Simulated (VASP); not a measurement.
# From one sheet to two: GeSe monolayer

What are the lattice, gap and band positions of GeSe monolayer, and what does a second sheet change?

Program: VASP 6.6.1. Level of theory: optB86b-vdW; plane waves and PAW (Ge, Se), in the first sound run; inputs show where later runs differ. Results are calculated unless marked as measured.

## (1) Set-up

The cell holds 4 atoms: 2 Ge and 2 Se. Cell: a = 4.300 Å, b = 3.960 Å, c = 22.000 Å, α = 90.0°, β = 90.0°, γ = 90.0°. Vacuum lies along c.

## (2) Relaxing the monolayer

The sheet's cell relaxes in its plane with the atoms, while the vacuum is kept.

INCAR

```
SYSTEM = GeSe
PREC = Normal
ENCUT = 350
EDIFF = 1E-06
NELM = 120
ISMEAR = 0
SIGMA = 0.03
LREAL = .FALSE.
ALGO = Normal
GGA = MK
AGGAC = 0
LUSE_VDW = .TRUE.
PARAM1 = 0.1234
PARAM2 = 1
LASPH = .TRUE.
NBANDS = 16
LORBIT = 11
LWAVE = .FALSE.
LCHARG = .FALSE.
KPAR = 4
IBRION = 2
NSW = 50
ISIF = 3
EDIFFG = -0.015
POTIM = 0.4
IDIPOL = 3
LDIPOL = .TRUE.
DIPOL = 0.5 0.5 0.5
LATTICE_CONSTRAINTS = .TRUE. .TRUE. .FALSE.
```

POSCAR

```
GeSe
1.0
    4.3000000000      0.0000000000      0.0000000000
    0.0000000000      3.9600000000      0.0000000000
    0.0000000000      0.0000000000     22.0000000000
Ge Se
2 2
Direct
    0.1200000000      0.0000000000      0.5613636364
    0.6200000000      0.5000000000      0.4386363636
    0.5000000000      0.5000000000      0.5522727273
    0.0000000000      0.0000000000      0.4477272727
```

KPOINTS

```
Automatic mesh
0
Gamma
7 8 1
0 0 0
```

The projector-augmented-wave data sets are Ge and Se (PBE family, release 64).

Command:

```
> mpirun -np 4 vasp_std
```

The program printed:

```text
[banner, memory and clock lines left out]
running    4 mpi-ranks, on    1 nodes
 distrk:  each k-point on    1 cores,    4 groups
 distr:  one band on    1 cores,    1 groups

 POSCAR found type information on POSCAR GeSe
 POSCAR found :  2 types and       4 ions
|                                                                             |
|               ----> ADVICE to this user running VASP <----                  |
|                                                                             |
|     You have switched on vdW-DFT.                                           |
|     This routine was written and supplied by Jiri Klimes. We recommend      |
|     that you carefully read and cite the following publications:            |
|       J. Klimes, D.R. Bowler, A. Michelides                                 |
|          J. Phys.: Cond Matt. 22 022201 (2010)                              |
|       J. Klimes, D.R. Bowler, A. Michelides                                 |
|          Phys. Rev. B. 83, 195131 (2011)                                    |
|     and references therein.                                                 |
|                                                                             |

|                                                                             |
|               ----> ADVICE to this user running VASP <----                  |
|                                                                             |
|     You enforced a specific xc type in the INCAR file but a different       |
|     [... a line on the potential file left out ...]
|     I HOPE YOU KNOW WHAT YOU ARE DOING!                                     |
|                                                                             |

 LDA part: xc-table for (Slater+PW92), standard interpolation
 POSCAR, INCAR and KPOINTS ok, starting setup
 FFT: planning ... GRIDC
 FFT: planning ... GRID_SOFT
 FFT: planning ... GRID
 WAVECAR not read
 entering main loop
       N       E                     dE             d eps       ncg     rms          rms(c)
DAV:   1     0.125520223979E+03    0.12552E+03   -0.49328E+03   640   0.629E+02
DAV:   2     0.621683184822E+01   -0.11930E+03   -0.11400E+03   976   0.131E+02
DAV:   3    -0.107996957697E+02   -0.17017E+02   -0.16902E+02   872   0.599E+01
DAV:   4    -0.112137618512E+02   -0.41407E+00   -0.41252E+00   840   0.113E+01
DAV:   5    -0.112218893265E+02   -0.81275E-02   -0.81187E-02   840   0.148E+00    0.471E+00
DAV:   6    -0.109679113207E+02    0.25398E+00   -0.51470E-01   792   0.328E+00    0.293E+00
DAV:   7    -0.109458180130E+02    0.22093E-01   -0.18080E-01   896   0.204E+00    0.788E-01
DAV:   8    -0.109384022272E+02    0.74158E-02   -0.20529E-02   904   0.725E-01    0.166E-01
DAV:   9    -0.109357294180E+02    0.26728E-02   -0.38658E-03   920   0.331E-01    0.716E-02
DAV:  10    -0.109338766737E+02    0.18527E-02   -0.78913E-04   872   0.111E-01    0.387E-02
DAV:  11    -0.109317329951E+02    0.21437E-02   -0.10318E-03   904   0.116E-01    0.245E-02
DAV:  12    -0.109314073050E+02    0.32569E-03   -0.26584E-04   688   0.993E-02    0.123E-02
DAV:  13    -0.109311673497E+02    0.23996E-03   -0.16314E-04   664   0.926E-02    0.801E-03
DAV:  14    -0.109312547577E+02   -0.87408E-04   -0.10163E-04   640   0.694E-02    0.336E-03
DAV:  15    -0.109313510195E+02   -0.96262E-04   -0.14719E-05   776   0.237E-02    0.151E-03
DAV:  16    -0.109314069791E+02   -0.55960E-04   -0.11929E-05   760   0.146E-02    0.887E-04
DAV:  17    -0.109314414954E+02   -0.34516E-04   -0.41210E-06   688   0.753E-03    0.482E-04
DAV:  18    -0.109314456354E+02   -0.41400E-05   -0.59848E-07   632   0.266E-03    0.179E-04
DAV:  19    -0.109314464373E+02   -0.80192E-06   -0.54035E-07   536   0.248E-03
   1 F= -.10931446E+02 E0= -.10931446E+02  d E =-.109314E+02
 curvature:   0.00 expect dE= 0.000E+00 dE for cont linesearch  0.000E+00
 trial: gam= 0.00000 g(F)=  0.369E-01 g(S)=  0.292E-01 ort = 0.000E+00 (trialstep = 0.100E+01)
 search vector abs. value=  0.661E-01
 bond charge predicted
       N       E                     dE             d eps       ncg     rms          rms(c)
DAV:   1    -0.109960087356E+02   -0.64563E-01   -0.16031E+00   752   0.676E+00    0.919E-01
DAV:   2    -0.109750369305E+02    0.20972E-01   -0.11611E-01   696   0.182E+00    0.427E-01
DAV:   3    -0.109703481236E+02    0.46888E-02   -0.15913E-02   848   0.626E-01    0.164E-01
DAV:   4    -0.109693804695E+02    0.96765E-03   -0.11330E-03   712   0.187E-01    0.698E-02
DAV:   5    -0.109692411777E+02    0.13929E-03   -0.49355E-04   720   0.115E-01    0.350E-02
DAV:   6    -0.109692608217E+02   -0.19644E-04   -0.29033E-05   816   0.284E-02    0.171E-02
DAV:   7    -0.109692705226E+02   -0.97009E-05   -0.17151E-05   824   0.226E-02    0.271E-03
DAV:   8    -0.109692722277E+02   -0.17051E-05   -0.14250E-06   712   0.624E-03    0.123E-03
DAV:   9    -0.109692730654E+02   -0.83767E-06   -0.29437E-07   672   0.278E-03
   2 F= -.10969273E+02 E0= -.10969273E+02  d E =-.378266E-01
[... from here on, the cycles between the ionic steps are left out ...]
   3 F= -.10970350E+02 E0= -.10970350E+02  d E =-.389034E-01
   4 F= -.10980126E+02 E0= -.10980126E+02  d E =-.977640E-02
   5 F= -.10989721E+02 E0= -.10989721E+02  d E =-.193715E-01
   6 F= -.10989810E+02 E0= -.10989810E+02  d E =-.194603E-01
   7 F= -.10992915E+02 E0= -.10992915E+02  d E =-.310486E-02
   8 F= -.11001212E+02 E0= -.11001212E+02  d E =-.114014E-01
   9 F= -.11012737E+02 E0= -.11012737E+02  d E =-.229269E-01
  10 F= -.11010021E+02 E0= -.11010021E+02  d E =-.202106E-01
  11 F= -.11016341E+02 E0= -.11016341E+02  d E =-.265306E-01
  12 F= -.11020092E+02 E0= -.11020092E+02  d E =-.375086E-02
  13 F= -.11026951E+02 E0= -.11026951E+02  d E =-.106107E-01
  14 F= -.11027627E+02 E0= -.11027627E+02  d E =-.112867E-01
  15 F= -.11027653E+02 E0= -.11027653E+02  d E =-.113122E-01
  16 F= -.11028298E+02 E0= -.11028298E+02  d E =-.644727E-03
  17 F= -.11028579E+02 E0= -.11028579E+02  d E =-.926194E-03
  18 F= -.11029047E+02 E0= -.11029047E+02  d E =-.468107E-03
  19 F= -.11029145E+02 E0= -.11029145E+02  d E =-.566158E-03
 curvature:  -2.00 expect dE=-0.232E-03 dE for cont linesearch -0.169E-06
 trial: gam= 0.39563 g(F)=  0.172E-04 g(S)=  0.989E-04 ort = 0.807E-05 (trialstep = 0.163E+01)
 search vector abs. value=  0.243E-03
 bond charge predicted
       N       E                     dE             d eps       ncg     rms          rms(c)
DAV:   1    -0.110293520673E+02   -0.20722E-03   -0.14369E-02   640   0.617E-01    0.595E-02
DAV:   2    -0.110293271523E+02    0.24915E-04   -0.64047E-04   776   0.140E-01    0.292E-02
DAV:   3    -0.110293045900E+02    0.22562E-04   -0.41660E-05   776   0.335E-02    0.142E-02
DAV:   4    -0.110292995967E+02    0.49933E-05   -0.97953E-06   776   0.178E-02    0.569E-03
DAV:   5    -0.110292992595E+02    0.33718E-06   -0.17244E-06   568   0.739E-03
  20 F= -.11029299E+02 E0= -.11029299E+02  d E =-.154031E-03
 trial-energy change:   -0.000154  1 .order   -0.000153   -0.000195   -0.000112
 step:   3.8502(harm=  3.8502)  dis= 0.00376  next Energy=   -11.029375 (dE=-0.230E-03)
 reached required accuracy - stopping structural energy minimisation
```

Elapsed: 19 min, on 4 MPI ranks of Intel Xeon Platinum 8375C at 2.90GHz (Ice Lake), shared host; peak memory 1.8 GiB.

Lines that name or quote the potential files are left out of all logs, and their timing lines are given in words.

From OUTCAR (step 2):

```text
ion  position               nearest neighbor table
   1  0.120  0.000  0.561-   4 2.55   3 2.57   3 2.57
   2  0.620  0.500  0.439-   3 2.55   4 2.57   4 2.57
   3  0.500  0.500  0.552-   2 2.55   1 2.57   1 2.57
   4  0.000  0.000  0.448-   1 2.55   2 2.57   2 2.57

  LATTYP: Found a simple orthorhombic cell.
 ALAT       =     3.9600000000
 B/A-ratio  =     1.0858585859
 C/A-ratio  =     5.5555555556

 Subroutine GETGRP returns: Found  4 space group operations
 (whereof  2 operations were pure point group operations)

The static configuration has the point symmetry C_1h.
 The point group associated with its full space group is C_2v.

 Found     20 irreducible k-points:

   k-points           NKPTS =     20   k-points in BZ     NKDIM =     20   number of bands    NBANDS=     16

   dimension x,y,z NGX =    20 NGY =   18 NGZ =  108
   dimension x,y,z NGXF=    40 NGYF=   36 NGZF=  216

   ENCUT  =  350.0 eV  25.72 Ry    5.07 a.u.   6.56  6.04 33.56*2*pi/ulx,y,z

   NELECT =      20.0000    total number of electrons

 k-points in reciprocal lattice and weights: Automatic mesh
   0.00000000  0.00000000  0.00000000       0.018
   0.14285714  0.00000000  0.00000000       0.036
   0.28571429  0.00000000  0.00000000       0.036
   0.42857143  0.00000000  0.00000000       0.036
   0.00000000  0.12500000  0.00000000       0.036
   0.14285714  0.12500000  0.00000000       0.071
   0.28571429  0.12500000  0.00000000       0.071
   0.42857143  0.12500000  0.00000000       0.071
   0.00000000  0.25000000  0.00000000       0.036
[...]
0.28571429  0.50000000  0.00000000       0.036
   0.42857143  0.50000000  0.00000000       0.036

 dipolmoment           0.000000      0.000000      0.000000 electrons x Angstroem

 average (electrostatic) potential at core
       1 -39.3666       2 -39.3666       3 -60.7397       4 -60.7397

 E-fermi :  -2.3859

 k-point     1 :       0.0000    0.0000    0.0000
  band No.  band energies     occupation
    ...
      6      -5.9832      2.00000
      7      -5.8024      2.00000
      8      -4.4445      2.00000
      9      -4.4125      2.00000
     10      -3.3631      2.00000
     11      -1.0741      0.00000
     12       0.4408      0.00000
     13       0.9699      0.00000
     14       1.1124      0.00000
     15       1.5669      0.00000
    ...

 k-point     2 :       0.1429    0.0000    0.0000
  band No.  band energies     occupation
    ...
      6      -5.6620      2.00000
      7      -5.6324      2.00000
      8      -4.3312      2.00000
      9      -3.9499      2.00000
     10      -3.4815      2.00000
     11      -1.0515      0.00000
     12       0.5058      0.00000
     13       0.6568      0.00000
     14       0.9595      0.00000
     15       1.1646      0.00000
    ...

 k-point     3 :       0.2857    0.0000    0.0000
  band No.  band energies     occupation
    ...
      6      -5.2639      2.00000
      7      -4.9736      2.00000
      8      -4.1761      2.00000
      9      -3.7761      2.00000
     10      -3.0067      2.00000
     11      -0.8288      0.00000
     12      -0.7135      0.00000
     13      -0.1013      0.00000
     14       0.5103      0.00000
     15       0.9318      0.00000
    ...

Total vdW correction in eV:      3.7510424

  Total       -0.0572088     -0.0004009      0.0205508      0.0000000      0.0000000      0.0000000
  in kB       -0.2494642     -0.0017479      0.0896135      0.0000000      0.0000000      0.0000000
  external PRESSURE =      -0.0538662 kB  Pullay stress =       0.0000000 kB

  energy-cutoff  :      350.00
  volume of cell :      367.42
      direct lattice vectors                 reciprocal lattice vectors
     4.198048652  0.000000000  0.000000000     0.238205910  0.000000000  0.000000000
     0.000000000  3.978276782  0.000000000     0.000000000  0.251365115  0.000000000
     0.000000000  0.000000000 22.000000000     0.000000000  0.000000000  0.045454545

 POSITION                                       TOTAL-FORCE (eV/Angst)
 -----------------------------------------------------------------------------------
      0.40577      0.00000     12.21169        -0.001629      0.000000      0.010226
      2.50480      1.98914      9.78831        -0.001629      0.000000     -0.010226
      2.19702      1.98914     12.31587         0.001629      0.000000      0.006863
      0.09799      0.00000      9.68413         0.001629      0.000000     -0.006863
 -----------------------------------------------------------------------------------
    total drift:                               -0.001034      0.000000      0.000001

  FREE ENERGIE OF THE ION-ELECTRON SYSTEM (eV)
  ---------------------------------------------------
  free  energy   TOTEN  =       -11.0292992595 eV

  energy  without entropy=      -11.0292992595  energy(sigma->0) =      -11.02929926

Total vdW correction in eV:      3.7509887

 reached required accuracy - stopping structural energy minimisation

 vacuum level on the upper side and lower side of the slab         2.052         2.052

 total charge
# of ion       s       p       d       tot
------------------------------------------
    1        1.339   0.764   0.054   2.157
    2        1.339   0.764   0.054   2.157
    3        1.479   2.302   0.030   3.811
    4        1.479   2.302   0.030   3.811
--------------------------------------------------
tot          5.637   6.131   0.168  11.937

[... 3 further parts left out ...]
```

CONTCAR:

```
GeSe
   1.00000000000000
     4.1980486520694589    0.0000000000000000    0.0000000000000000
     0.0000000000000000    3.9782767816476547    0.0000000000000000
     0.0000000000000000    0.0000000000000000   22.0000000000000000
  Ge              Se
     2     2
Direct
     0.0966573651218020    0.0000000000000000    0.5550766601781476
     0.5966573651218018    0.5000000000000000    0.4449233398218526
     0.5233426348781957    0.5000000000000000    0.5598123743284316
     0.0233426348781955    0.0000000000000000    0.4401876256715685
```

The gap is read on the k-mesh alone, so it is an upper bound where the band edges lie off the mesh. The PAW data sets were made with PBE, which is usual practice but a small mismatch for other functionals. The data set Ge keeps the semicore shell frozen, which is cheaper and a little less accurate. The run keeps the 4 symmetry operations of its start, so it cannot find a distortion of lower symmetry.

Relaxation path:

| step | energy less that of the first step (eV) | largest force (eV/Å) | pressure (GPa) | volume (Å³) |
| --- | --- | --- | --- | --- |
| 1 | 0.0000 | 0.4961 | 0.39 | 374.62 |
| 2 | -0.0378 | 0.1963 | -0.07 | 382.98 |
| 3 | -0.0389 | 0.1515 | -0.16 | 384.68 |
| 4 | -0.0487 | 0.1282 | -0.11 | 382.04 |
| 5 | -0.0583 | 0.1243 | 0.01 | 376.43 |
| 6 | -0.0584 | 0.1268 | 0.02 | 375.86 |
| 7 | -0.0615 | 0.1099 | 0.01 | 375.41 |
| 8 | -0.0698 | 0.1121 | -0.01 | 374.06 |
| 9 | -0.0813 | 0.1677 | -0.06 | 371.33 |
| 10 | -0.0786 | 0.2744 | -0.18 | 365.80 |
| 11 | -0.0849 | 0.1993 | -0.10 | 369.18 |
| 12 | -0.0886 | 0.1672 | -0.10 | 369.05 |
| 13 | -0.0955 | 0.0831 | -0.07 | 368.63 |
| 14 | -0.0962 | 0.0665 | -0.05 | 368.42 |
| 15 | -0.0962 | 0.0683 | -0.05 | 368.44 |
| 16 | -0.0969 | 0.0477 | -0.01 | 367.68 |
| 17 | -0.0971 | 0.0358 | 0.03 | 366.90 |
| 18 | -0.0976 | 0.0207 | 0.00 | 367.46 |
| 19 | -0.0977 | 0.0145 | -0.01 | 367.85 |
| 20 | -0.0979 | 0.0104 | -0.01 | 367.42 |

| cell as run | before | after | change |
| --- | --- | --- | --- |
| a (Å) | 4.300 | 4.198 | -2.4 % |
| b (Å) | 3.960 | 3.978 | +0.5 % |

The atoms that moved most (Å, along periodic axes as changes of fractional coordinates times the final cell, across vacuum about the mean position):

| atom | dx | dy | dz | length |
| --- | --- | --- | --- | --- |
| Se4 | 0.098 | 0.000 | -0.166 | 0.193 |
| Se3 | 0.098 | 0.000 | 0.166 | 0.193 |
| Ge2 | -0.098 | 0.000 | 0.138 | 0.170 |
| Ge1 | -0.098 | 0.000 | -0.138 | 0.170 |

Final coordinates:

```xyz
4
Lattice="4.1980 0.0000 0.0000 0.0000 3.9783 0.0000 0.0000 0.0000 22.0000" Properties=species:S:1:pos:R:3
Ge    0.4058    0.0000   12.2117
Ge    2.5048    1.9891    9.7883
Se    2.1970    1.9891   12.3159
Se    0.0980    0.0000    9.6841
```

Numbers from this step:

* electronic cycles: 168
* electrons: 20
* free energy (TOTEN): -11.03 eV
* Fermi energy: -2.386 eV
* metallic: no
* dipole moment: 0, 0, 0 e·Å
* gap on the k-mesh: 1.187 eV
* least direct gap on the k-mesh: 1.187 eV

The run ended after 20 ionic steps, 0.098 eV below its first step, once forces and stress met EDIFFG = -0.015.

(Part 1 of 6 ends here.)

[Lines on the potential files, build, host, timing and source positions are cut from VASP's logs without a mark.]

[Logs are printed without paths, hosts, clocks, repeated set-up lines and the standing remarks that a program may print on its own settings, such as how far it seeks lower states.]

[Hosts, paths, dates, database ids (printed as entryN), source tags and the programs' standing remarks are cut or masked in the printed files.]

[Runs that stopped without an error message from VASP are left out.]

[In band tables of VASP the shares of atoms and orbitals are scaled to a sum of 1 inside the atoms' spheres.]
